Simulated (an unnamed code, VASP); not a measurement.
# Y: VASP beside the unnamed code

Aim: how closely do two programs agree when they are given the same cell, functional and k mesh? The cell is taken from a series of runs on this material, whose earlier steps may have relaxed or scaled it; both programs get it as it stands.

Calculated with the unnamed code; plane waves, with VASP 6.6.1 beside it; relaxation of cell and atoms at LDA.

### Step 1. Starting point

Symmetry: Cmcm, No. 63, orthorhombic system. The conventional cell has a = 3.434 Å, b = 12.821 Å, c = 5.381 Å, α = 90.00°, β = 90.00°, γ = 90.00°. Nearest to Y lie 13 Y at 3.34 to 3.72 Å. Y has 11 Y at 3.15 to 3.52 Å nearest.

Structure file:

```cif
data_structure
_symmetry_space_group_name_H-M 'Cmcm'
_symmetry_Int_Tables_number 63
_cell_length_a 3.4344
_cell_length_b 12.8207
_cell_length_c 5.3813
_cell_angle_alpha 90.000
_cell_angle_beta 90.000
_cell_angle_gamma 90.000
_cell_volume 236.95
loop_
_atom_site_label
_atom_site_type_symbol
_atom_site_symmetry_multiplicity
_atom_site_Wyckoff_symbol
_atom_site_fract_x
_atom_site_fract_y
_atom_site_fract_z
_atom_site_occupancy
Y1 Y 4 c 0.50000 0.82461 0.75000 1
Y2 Y 4 c 0.50000 0.56410 0.75000 1
```

### Step 2. VASP: relaxation of cell and atoms, LDA

The relaxed volume is the usual yardstick between codes: its relative difference is about their pressure difference at one cell divided by the bulk modulus.

Lines of VASP's logs that name or quote its potential files are left out.

Contents of INCAR:

```
SYSTEM = Y
PREC = Accurate
ENCUT = 500
EDIFF = 1E-07
NELM = 120
ISMEAR = 1
SIGMA = 0.2
LREAL = .FALSE.
ALGO = Normal
GGA = PW92
NBANDS = 28
LASPH = .TRUE.
LORBIT = 11
LWAVE = .FALSE.
LCHARG = .FALSE.
ISIF = 3
IBRION = 2
NSW = 80
EDIFFG = -0.005
GGA_COMPAT = .FALSE.
NELMIN = 4
KPAR = 2
```

Contents of POSCAR:

```
Y
1.0
    1.7172090000     -6.4103340000      0.0000000000
    1.7172090000      6.4103340000      0.0000000000
    0.0000000000      0.0000000000      5.3812770000
Y
4
Direct
    0.6753947610      0.3246052390      0.7500000000
    0.3246052390      0.6753947610      0.2500000000
    0.9358962419      0.0641037581      0.7500000000
    0.0641037581      0.9358962419      0.2500000000
```

Contents of KPOINTS:

```
Automatic mesh
0
Gamma
12 12 8
0 0 0
```

Potentials, in the order of the species: Y_sv (LDA family, release 64).

Run with:

```sh
> mpirun -np 2 vasp_std
```

Numbers of over 12 decimals in the logs are rounded to 6 here.

Output:

```text
[banner, memory and clock lines left out]
running    2 mpi-ranks, on    1 nodes
 distrk:  each k-point on    1 cores,    2 groups
 distr:  one band on    1 cores,    1 groups

 POSCAR found type information on POSCAR Y
 POSCAR found :  1 types and       4 ions
|                                                                             |
|               ----> ADVICE to this user running VASP <----                  |
|                                                                             |
|     You enforced a specific xc type in the INCAR file but a different       |
|     [... a line on the potential file left out ...]
|     I HOPE YOU KNOW WHAT YOU ARE DOING!                                     |
|                                                                             |

 LDA part: xc-table for (Slater(with rela. corr.)+PW92), standard interpolation
 POSCAR, INCAR and KPOINTS ok, starting setup
 FFT: planning ... GRIDC
 FFT: planning ... GRID_SOFT
 FFT: planning ... GRID
 WAVECAR not read
 entering main loop
       N       E                     dE             d eps       ncg     rms          rms(c)
DAV:   1     0.231982697150E+03    0.23198E+03   -0.21923E+04 12040   0.147E+03
DAV:   2    -0.278351002238E+01   -0.23477E+03   -0.22929E+03 13392   0.356E+02
DAV:   3    -0.268011232642E+02   -0.24018E+02   -0.23282E+02 19912   0.605E+01
DAV:   4    -0.283787537562E+02   -0.15776E+01   -0.15681E+01 17180   0.160E+01
DAV:   5    -0.284270809162E+02   -0.48327E-01   -0.48266E-01 17176   0.257E+00    0.489E+01
DAV:   6    -0.277410753861E+02    0.68601E+00   -0.13214E+00 13756   0.594E+00    0.295E+01
DAV:   7    -0.276352657871E+02    0.10581E+00   -0.14845E+00 14984   0.609E+00    0.364E+00
DAV:   8    -0.276255894101E+02    0.96764E-02   -0.30621E-01 15684   0.253E+00    0.156E+00
DAV:   9    -0.276174069437E+02    0.81825E-02   -0.60298E-02 14532   0.145E+00    0.441E-01
DAV:  10    -0.276175615012E+02   -0.15456E-03   -0.48076E-03 16404   0.392E-01    0.140E-01
DAV:  11    -0.276175806914E+02   -0.19190E-04   -0.26899E-04 16280   0.976E-02    0.527E-02
DAV:  12    -0.276175807206E+02   -0.29248E-07   -0.28171E-05 16500   0.389E-02    0.134E-02
DAV:  13    -0.276175804799E+02    0.24067E-06   -0.29965E-06 17380   0.910E-03    0.548E-03
DAV:  14    -0.276175804319E+02    0.48005E-07   -0.30215E-07 10680   0.244E-03
   1 F= -.27617580E+02 E0= -.27617671E+02  d E =-.276176E+02
[...]
2 F= -.27617764E+02 E0= -.27617892E+02  d E =-.183439E-03
[...]
3 F= -.27617774E+02 E0= -.27617896E+02  d E =-.193288E-03
[...]
4 F= -.27617774E+02 E0= -.27617896E+02  d E =-.193167E-03
[...]
5 F= -.27617782E+02 E0= -.27617909E+02  d E =-.811936E-05
 ZBRENT: can't locate minimum, use default step
 trial-energy change:   -0.000008  1 .order   -0.000008   -0.000009   -0.000007
 step:   3.8651(harm=  4.0890)  dis= 0.00159  next Energy=   -27.617793 (dE=-0.197E-04)
 bond charge predicted
       N       E                     dE             d eps       ncg     rms          rms(c)
DAV:   1    -0.276178007049E+02   -0.18916E-04   -0.98660E-03 12096   0.675E-01    0.451E-02
DAV:   2    -0.276178071195E+02   -0.64146E-05   -0.54152E-04 14332   0.132E-01    0.287E-02
DAV:   3    -0.276177931746E+02    0.13945E-04   -0.38780E-05 15688   0.376E-02    0.220E-02
DAV:   4    -0.276177911722E+02    0.20024E-05   -0.45457E-06 15268   0.131E-02    0.133E-02
DAV:   5    -0.276177905729E+02    0.59930E-06   -0.17458E-06 15184   0.710E-03    0.556E-03
DAV:   6    -0.276177905240E+02    0.48846E-07   -0.37807E-07 12064   0.343E-03
   6 F= -.27617791E+02 E0= -.27617931E+02  d E =-.169253E-04
 curvature:  -2.08 expect dE=-0.968E-05 dE for cont linesearch -0.257E-06
 trial: gam= 0.58238 g(F)=  0.954E-06 g(S)=  0.369E-05 ort =-0.110E-05 (trialstep = 0.155E+01)
 search vector abs. value=  0.671E-05
 reached required accuracy - stopping structural energy minimisation
```

Parts of OUTCAR (step 2):

```text
ion  position               nearest neighbor table
   1  0.675  0.325  0.750-   3 3.34   4 3.50   4 3.50   4 3.50   4 3.50   3 3.52   3 3.52   2 3.72
                             2 3.72   2 3.72   2 3.72
   2  0.325  0.675  0.250-   4 3.34   3 3.50   3 3.50   3 3.50   3 3.50   4 3.52   4 3.52   1 3.72
                             1 3.72   1 3.72   1 3.72
   3  0.936  0.064  0.750-   4 3.15   4 3.15   1 3.34   2 3.50   2 3.50   2 3.50   2 3.50   1 3.52
                             1 3.52
   4  0.064  0.936  0.250-   3 3.15   3 3.15   2 3.34   1 3.50   1 3.50   1 3.50   1 3.50   2 3.52
                             2 3.52

  LATTYP: Found a base centered orthorhombic cell.
 ALAT       =     3.4344180000
 B/A-ratio  =     3.7329958089
 C/A-ratio  =     1.5668672247

 Subroutine GETGRP returns: Found  8 space group operations
 (whereof  4 operations were pure point group operations)

The static configuration has the point symmetry C_2h.
 The point group associated with its full space group is D_2h.

 Found    215 irreducible k-points:

   k-points           NKPTS =    215   k-points in BZ     NKDIM =    215   number of bands    NBANDS=     28

   dimension x,y,z NGX =    48 NGY =   48 NGZ =   40
   dimension x,y,z NGXF=    96 NGYF=   96 NGZF=   80

   ENCUT  =  500.0 eV  36.75 Ry    6.06 a.u.  12.10 12.10  9.81*2*pi/ulx,y,z

   NELECT =      44.0000    total number of electrons

 k-points in reciprocal lattice and weights: Automatic mesh
   0.00000000  0.00000000  0.00000000       0.001
   0.08333333  0.00000000  0.00000000       0.003
   0.16666667  0.00000000  0.00000000       0.003
   0.25000000  0.00000000  0.00000000       0.003
   0.33333333  0.00000000  0.00000000       0.003
   0.41666667 -0.00000000  0.00000000       0.003
   0.50000000  0.00000000  0.00000000       0.002
   0.08333333  0.08333333  0.00000000       0.002
   0.16666667  0.08333333  0.00000000       0.003
[...]
-0.41666667  0.41666667  0.50000000       0.002
   0.50000000  0.50000000  0.50000000       0.001

 average (electrostatic) potential at core
       1 -36.9518       2 -36.9518       3 -36.8359       4 -36.8359

 E-fermi :   3.3246

 k-point     1 :       0.0000    0.0000    0.0000
  band No.  band energies     occupation
    ...
     18       1.3685      2.00000
     19       2.0018      2.00000
     20       2.1690      2.00000
     21       3.0124      2.04975
     22       3.3688      0.63629
     23       3.4962     -0.00677
     24       3.8639     -0.00092
     25       4.9598     -0.00000
     26       4.9929     -0.00000
     27       5.1625     -0.00000
    ...

 k-point     2 :       0.0833    0.0000    0.0000
  band No.  band energies     occupation
    ...
     18       1.4945      2.00000
     19       2.0156      2.00000
     20       2.3575      2.00000
     21       2.9713      2.03149
     22       3.2856      1.32342
     23       3.5574     -0.06967
     24       3.8015     -0.00382
     25       4.6648     -0.00000
     26       5.0100     -0.00000
     27       5.2740     -0.00000
    ...

 k-point     3 :       0.1667    0.0000    0.0000
  band No.  band energies     occupation
    ...
     18       1.8352      2.00000
     19       2.0757      2.00000
     20       2.7112      2.00013
     21       2.8409      2.00330
     22       3.1206      2.05415
     23       3.6243     -0.05542
     24       3.7117     -0.01958
     25       4.1126     -0.00000
     26       5.0894     -0.00000
     27       5.4668     -0.00000
    ...

  Total        0.0144368     -0.0096495     -0.0021076      0.0000000      0.0000000      0.0000000
  in kB        0.1959027     -0.1309399     -0.0285997      0.0000000      0.0000000      0.0000000
  external PRESSURE =       0.0121210 kB  Pullay stress =       0.0000000 kB

  energy-cutoff  :      500.00
  volume of cell :      118.07
      direct lattice vectors                 reciprocal lattice vectors
     1.714336460 -6.406532153  0.000000000     0.291658033 -0.078045343 -0.000000000
     1.714336460  6.406532153 -0.000000000     0.291658033  0.078045343  0.000000000
     0.000000000 -0.000000000  5.375180239     0.000000000  0.000000000  0.186040273

 POSITION                                       TOTAL-FORCE (eV/Angst)
 -----------------------------------------------------------------------------------
      1.71434     -2.24646      4.03139         0.000000      0.003036     -0.000000
      1.71434      2.24646      1.34380         0.000000     -0.003036      0.000000
      1.71434     -5.58329      4.03139         0.000000      0.000818     -0.000000
      1.71434      5.58329      1.34380         0.000000     -0.000818      0.000000
 -----------------------------------------------------------------------------------
    total drift:                                0.000000      0.000000      0.000000

  FREE ENERGIE OF THE ION-ELECTRON SYSTEM (eV)
  ---------------------------------------------------
  free  energy   TOTEN  =       -27.6177905240 eV

  energy  without entropy=      -27.6182109033  energy(sigma->0) =      -27.61793065

 reached required accuracy - stopping structural energy minimisation

 total charge
# of ion       s       p       d       f       tot
--------------------------------------------------
    1        2.294   6.245   1.012   0.009   9.561
    2        2.294   6.245   1.012   0.009   9.561
    3        2.311   6.236   1.107   0.010   9.664
    4        2.311   6.236   1.107   0.010   9.664
--------------------------------------------------
tot          9.211  24.962   4.238   0.039  38.450

[... 3 further parts left out ...]
```

The run keeps the 8 symmetry operations of its start, so it cannot find a distortion of lower symmetry.

### Step 3. The unnamed code: relaxation of cell and atoms, LDA

The unnamed code runs on its PAW soft_1 files.

The same cell, functional (in two slightly different forms), mesh and smearing now go to the unnamed code, which takes its cutoff from its data sets.

Contents of input.yaml:

```yaml
crystal:
  lattice:
    - [1.7172090739, -6.4103338685, 0.0]
    - [1.7172090739, 6.4103338685, 0.0]
    - [0.0, 0.0, 5.3812770585]
  atoms:
    - { symbol: "Y", position: [0.6753947793, 0.3246052207, 0.75] }
    - { symbol: "Y", position: [0.3246052207, 0.6753947793, 0.25] }
    - { symbol: "Y", position: [0.9358962328, 0.0641037672, 0.75] }
    - { symbol: "Y", position: [0.0641037672, 0.9358962328, 0.25] }
kpoints:
  mp_grid: { grid: [12, 12, 8] }
hamiltonian:
  xc: lda
  pseudopotentials: { kind: paw, paw: { folder: soft_1 }, xc_functional: pbe }
scf:
  occupations: { method: methfessel_paxton, width: 0.2 }
output:
  forces: true
  stress: true
  eigenvalues: true
relax:
  adjacent_minimum: "off"
  f_tol: 0.001
  max_steps: 60
  cell: { stress_tol: 0.01 }
```

Run with:

```sh
> dft run input.yaml --threads 8 --pin off --max-ram 16384MiB --backend cpu --events-out ev --progress --plain --runs-dir out
```

Output:

```text
Engine: dft, x86_64-unknown-linux-gnu
Pseudopotentials: kind: paw
Pseudopotential: Y, paw, valence charge 11, recommended cutoff 420 eV (normal), soft_1/Y.paw
Functional definition: SPW92
  exchange = slater_x
  correlation = pw_c
Crystal: 4 atoms, lattice volume = 118.473 Å³
Basis set: ecut = 420 eV, 2313 PW (Γ)
Bands: 27, of which v1, the nominal top of the filled ones, is band 22 counted from 1 (21 counted from 0)
Symmetry: 8 space group operations
Space group: Cmcm (ITA 63), of the structure as read, at distance tolerance 4.9e-5 Å
k-points: 215 of 1152
Non-local potential: Y, projectors of the file, l = 0: 3, l = 1: 2, l = 2: 2, l = 3: 1
PAW form: soft (Blöchl's): semilocal exchange-correlation on the pseudo side does not see the compensation charge
PAW frozen core: Y, regenerated for the run's functional, and the local potential with it (the file was generated under x = pbe(κ = 0.804, μ = 0.219515), c = pbe(β = 0.066725))
PAW one-centre angular grid: Y, 590 points (default); XC on 64 Gauss nodes
Initial density: superposition of atomic densities (chi_scale 0.1, normalization cell)
Initial wavefunctions: pseudopotential atomic-orbital guess
Functional: x = slater, c = lda
SCF iter   1: F=—  HF=-14982.403610 eV  |F-HF|=—  |Δ(HF+E_count)|=         —  Δρ=1.62e-2  dr2=1.12e0  ethr=3.10e-3  ⟨swp⟩=4.6  Hψ=23058  notcnv=0
preconditioner: auto → Kerker (q_TF=auto, 2.313 Å⁻¹)  [metal: Δε(μ)=0.001 eV  Ē_g=2.274 eV  σ=0.200 eV  W_gap=0.01  n_scr=26 (ndim 8)  ℏωp=11.8 eV  f_vac=0.000  D(μ)=6.40/eV (n_scr^D=62)]
SCF iter   2: F=—  HF=-14982.245683 eV  |F-HF|=—  |Δ(HF+E_count)|=   1.58e-1  S|Δr|=    0.00e0  Δρ=9.70e-3  dr2=3.09e-1  ethr=2.54e-3  ⟨swp⟩=1.1  Hψ=7536  notcnv=0
SCF iter   3: F=—  HF=-14982.172690 eV  |F-HF|=—  |Δ(HF+E_count)|=   7.30e-2  S|Δr|=    0.00e0  Δρ=1.87e-3  dr2=5.39e-3  ethr=7.02e-4  ⟨swp⟩=2.1  Hψ=7180  notcnv=0
SCF iter   4: F=—  HF=-14982.171921 eV  |F-HF|=—  |Δ(HF+E_count)|=   7.69e-4  S|Δr|=    0.00e0  Δρ=4.29e-4  dr2=2.89e-4  ethr=1.22e-5  ⟨swp⟩=2.7  Hψ=10163  notcnv=0
SCF iter   5: F=—  HF=-14982.171895 eV  |F-HF|=—  |Δ(HF+E_count)|=   2.60e-5  S|Δr|=    0.00e0  Δρ=6.19e-5  dr2=4.23e-6  ethr=6.56e-7  ⟨swp⟩=1.9  Hψ=6534  notcnv=0
SCF iter   6: F=—  HF=-14982.171939 eV  |F-HF|=—  |Δ(HF+E_count)|=   4.35e-5  S|Δr|=    0.00e0  Δρ=1.16e-5  dr2=4.21e-7  ethr=9.62e-9  ⟨swp⟩=2.1  Hψ=9276  notcnv=0
SCF iter   7: F=-14982.171939 eV  HF=-14982.171939 eV  |F-HF|=2.42e-10  |Δ(HF+E_count)|=   3.83e-8  S|Δr|=    0.00e0  Δρ=2.31e-6  dr2=6.05e-9  ethr=2.27e-10  ⟨swp⟩=6.2  Hψ=21617  notcnv=0
SCF 1 converged in 7 iterations: F = -14982.171939 eV  dr2 = 6.05e-9
  greatest PAW one-centre occupation: 0.992 electrons in one spin orbital (limit 2), on the Y atom at site 3 (counted from 0), in its partial waves of l = 0
relax step   1: F+E_penalty+E_count = -14982.17193854 eV  Δ(F+E_penalty+E_count) = +0.000e0 eV  max|allowed force component| = 8.977e-3 eV/Å  Δτ_max = 0.0000 Å  P = -0.004 GPa  Ω = 118.473 Å³  (7 SCF iters, dr2 threshold 1.00e-7 eV, accepted)
[...]
relax step   2: F+E_penalty+E_count = -14982.17197228 eV  Δ(F+E_penalty+E_count) = -3.374e-5 eV  max|allowed force component| = 2.571e-3 eV/Å  Δτ_max = 0.0029 Å  P = +0.004 GPa  Ω = 118.459 Å³  energy of the carried Pulay correction = +3.709e-7 eV  (5 SCF iters, dr2 threshold 5.04e-9 eV, accepted)
[...]
relax step   3: F+E_penalty+E_count = -14982.17197393 eV  Δ(F+E_penalty+E_count) = -1.648e-6 eV  max|allowed force component| = 2.713e-5 eV/Å  Δτ_max = 0.0004 Å  P = +0.001 GPa  Ω = 118.470 Å³  energy of the carried Pulay correction = +7.834e-8 eV  (5 SCF iters, dr2 threshold 4.13e-10 eV, accepted)
[...]
relax step   4: F+E_penalty+E_count = -14982.17197378 eV  Δ(F+E_penalty+E_count) = +1.448e-7 eV  max|allowed force component| = 2.647e-5 eV/Å  Δτ_max = 0.0000 Å  P = +0.001 GPa  Ω = 118.470 Å³  stress off target by 2.01e-3 GPa  SCF on the basis re-selected at this cell (its energy is not comparable with the rows above)  (4 SCF iters)
basis re-selected at this cell: Δ(F+E_penalty+E_count) = +1.448e-7 eV, ΔP = +0.000 GPa vs the last step (what re-selecting the basis moved, of the pressure what is left beyond the Pulay correction that the steps carried, after the strain that the cell walked since its last selection, with what the two solves' SCF thresholds leave and, on support functions, any second-order correction that the steps lacked; it is no m [...]
SCF converged after 4 iterations
Stability not checked: this state was not tested for a lower state beside it, because cold or Methfessel-Paxton smearing, or corrected tetrahedra, fill the levels in a way that the test cannot read (fill_not_monotonic; see scf.lower_state_search)
Free energy (F): -14982.171974 eV
Harris-Foulkes:  -14982.171974 eV  (|F-HF|=7.28e-12)
Internal energy: -14982.172288 eV  (E = F + TS)
E sigma→0 (E₀):  -14982.172052 eV
Entropy (-TS):   0.000315 eV (0.079 meV/atom)
Fermi energy:    10.291658 eV
Step filling:    the computed levels leave a gap of 0.0016 eV = 0.0 smearing widths at the electron count; against every level under it full and every level over it empty, smearing changes F+E_penalty+E_count by +1.009 meV and its σ→0 estimate by +0.930 meV
--- Per-component energies (eV) ---
  E_band       = -433.941583
  E_kinetic    = 1269.494215
  E_local      = -2289.630289  (includes V_loc(G=0)·N_el)
  E_nonlocal   = 124.737738
  E_hartree    = 724.712250
  E_xc         = -708.908375
  E_vxc        = -821.228847  (∫ρ·V_xc dr)
  E_paw        = -10859.530966  (= ΣΔE_a)
  E_vpaw       = -166.738990  (= ΣTr[D̂ρ^β])
  E_aug_tail   = 0.000092  (compensation charges beyond the density's cutoff)
  E_ewald      = -3244.365294
  E_core_change = 1.318341  (= ΣΔE_core)
  E_smearing   = 0.000315  (= −TS)
  E_closure    = -0.000000  (closes the sum)
  Σ components = -14982.171974   (vs F -14982.171974, Δ=0.00e0)
--- Forces (eV/Å), atoms counted from 1 ---
  atom   1  Y     -0.00000000     0.00002420     0.00000000
  atom   2  Y      0.00000000    -0.00002420    -0.00000000
  atom   3  Y      0.00000000     0.00002647    -0.00000000
  atom   4  Y     -0.00000000    -0.00002647     0.00000000
  max |Σ_I F_I| component: 0.00e0 eV/Å
--- Stress (GPa, compression-positive) ---
        0.002014       0.000000       0.000000
        0.000000       0.000384      -0.000000
        0.000000      -0.000000       0.001335
  P = ⅓ Tr σ = 0.0012 GPa (0.012 kbar)
--- Band table (eV; the first three rows and the last of 215) ---
  k-point 0: bands = [... 18 lower, 8.9749, 9.1457, 9.9799, 10.3332, 10.4772, 10.8345, 11.8949, 11.9644, ... 1 higher]
  k-point 1: bands = [... 18 lower, 8.8023, 9.0384, 10.2417, 10.2692, 10.5353, 11.0455, 11.6471, 11.9315, ... 1 higher]
  k-point 2: bands = [... 18 lower, 8.5517, 8.7744, 10.3326, 10.5946, 10.8146, 11.3341, 11.3518, 11.6867, ... 1 higher]
  k-point 214: bands = [... 18 lower, 8.0928, 8.0928, 10.3124, 10.3124, 10.7044, 10.7044, 11.2200, 11.2200, ... 1 higher]
--- Relaxed structure (3 steps of the walk, 3 accepted, 1 SCFs on fresh bases) ---
  F+E_penalty+E_count = -14982.17197378 eV   max|allowed force component| = 2.647e-5 eV/Å   (the final SCF, on the basis selected at the relaxed cell)
  cell:  # Å, volume = 118.4700 Å³
    - [1.717025, -6.411467, 0]
    - [1.717025, 6.411467, 0]
    - [0, 0, 5.380771]
  atoms:
    - { symbol: Y, position: [0.675205, 0.324795, 0.750000] }
    - { symbol: Y, position: [0.324795, 0.675205, 0.25] }
    - { symbol: Y, position: [0.935694, 0.064306, 0.750000] }
    - { symbol: Y, position: [0.064306, 0.935694, 0.25] }
```

Wall time 17 s (8 threads of Intel Xeon at 2.70GHz, shared host); peak memory 0.92 GiB.

Reading the cycles: dr2 is the Hartree energy of the density residual (eV), the measure of convergence; HF is the Harris–Foulkes estimate of the energy, which meets the free energy F at convergence.

### Step 4. Differences

Known differences besides the PAW data sets themselves: the cutoff is 420 eV in the unnamed code and 500 eV in VASP; the unnamed code makes its cores anew for this functional, VASP keeps those of its LDA data sets; the unnamed code adds a Pulay correction to the stress that steers its cell, VASP none. Total energies have different zeros and are not compared.

Compared:

| quantity | unnamed code | VASP | difference |
| --- | --- | --- | --- |
| volume (Å³) | 118.47 | 118.07 | +0.34 % |
| edge a after relaxation, in the typed setting (Å) | 6.637 | 6.632 | +0.08 % |
| edge c after relaxation, in the typed setting (Å) | 5.381 | 5.375 | +0.10 % |

### Step 5. Results

- difference in volume (relaxation of cell and atoms, LDA): 0.34 %

The difference in volume is 0.34 % (relaxation of cell and atoms, LDA), within the 1.2 % picked in this series as the mark of a large difference, as far as the stopping tolerances let one tell. Differences of this kind measure data sets and numerical settings, not the functional's error against experiment.

[Lines on the potential files, build, host, timing and source positions are cut from VASP's logs without a mark.]

[Logs are printed without paths, hosts, clocks, repeated set-up lines and the standing remarks that a program may print on its own settings, such as how far it seeks lower states.]

[Hosts, paths, dates, database ids (printed as entryN), source tags and the programs' standing remarks are cut or masked in the printed files.]
